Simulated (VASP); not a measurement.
Method: PBE GGA, VASP's PBE PAW potentials (set 64) (plane waves; VASP 6.6.1).

VASP input:

File KPOINTS:
```
Automatic mesh
0
Gamma
16 16 9
0 0 0
```

**POSCAR**
```
Zr
1
    3.2058660000     0.0000000000     0.0000000000
   -1.6029330000     2.7763610000     0.0000000000
    0.0000000000     0.0000000000     5.1189460000
Zr
2
Direct
  0.3333330000   0.6666670000   0.2500000000
  0.6666670000   0.3333330000   0.7500000000
```

INCAR:
```
SYSTEM = Zr
PREC = Accurate
ENCUT = 300
EDIFF = 1E-8
NELM = 100
ALGO = Normal
LREAL = .FALSE.
LASPH = .TRUE.
ISMEAR = -1
SIGMA = 0.1
GGA = PE
LMAXMIX = 4
LWAVE = .FALSE.
LCHARG = .FALSE.
ISIF = 2
LEPSILON = .FALSE.
IBRION = 8
NSW = 1
```

POTCAR, in this order: Zr_sv (PBE.64 set). Program: vasp_std.

At this cut-off the stress carries a Pulay error, which pulls relaxed volumes low.

Question: Estimate the energy per atom (σ→0), pressure, band gap (on the k-mesh).

Answer: 
```
Property                                                     Value
------------------------  ----------------------------------------
energy per atom (σ→0)                               -8.505 eV/atom
band gap (on the k-mesh)  none (metal, semimetal or under 0.01 eV)
pressure                                                 20.0 kbar
```

OSZICAR:
```
...
RMM:  16    -0.744819706291E+00   -0.88270E-06   -0.22145E-06 17020   0.114E-03    0.209E-05
RMM:  17    -0.744819627420E+00    0.78871E-07   -0.17856E-06 18992   0.879E-04    0.366E-05
RMM:  18    -0.744819649360E+00   -0.21940E-07   -0.13815E-06 19503   0.697E-04    0.484E-05
RMM:  19    -0.744819651908E+00   -0.25478E-08   -0.11195E-06 19437   0.567E-04    0.601E-05
RMM:  20    -0.744819728502E+00   -0.76594E-07   -0.91723E-07 18068   0.469E-04    0.634E-05
RMM:  21    -0.744819730791E+00   -0.22891E-08   -0.68727E-07 18401   0.389E-04    0.701E-05
RMM:  22    -0.744819849452E+00   -0.11866E-06   -0.55565E-07 16668   0.333E-04    0.667E-05
 Linear response finished
```

The structure is hcp Zr from a computed database, with its cell scaled on purpose, so the pressure reflects the chosen volume; how it stands against other phases isn't given here. The cell was not relaxed at this level. The run is one of a series of settings (EDIFF = 1E-8, IBRION = 8, LEPSILON = .FALSE., NSW = 1 against the base run), some of them coarse on purpose.
